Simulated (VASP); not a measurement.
Level of theory: PBEsol GGA, VASP's PBE PAW potentials (set 64) (plane waves; VASP). For the first row: Numerical set-up: 520 eV cut-off, 8×8×8 Γ-centred mesh, Gaussian smearing of 0.050 eV, potentials Zn Te.

| system | energy (eV/atom) |
|---|---|
| ZnTe (zinc blende) | -2.9579 |
| Zn atom | -0.0157 |
| Te atom | -0.7043 |

Atoms are spin-polarised in a large box without symmetry, with the spin fixed by Hund's rule, and may not be in the lowest state of each functional; no zero-point energy is added.  Spin-orbit coupling is left out, which shifts such energies by up to tenths of an eV for the heavy elements here.

### Question
What is the cohesive energy per atom of ZnTe?

### Answer
The references average (1×(-0.0157) + 1×(-0.7043))/2 = -0.3600 eV, so the cohesive energy is -0.3600 − (-2.9579) = 2.598 eV/atom.
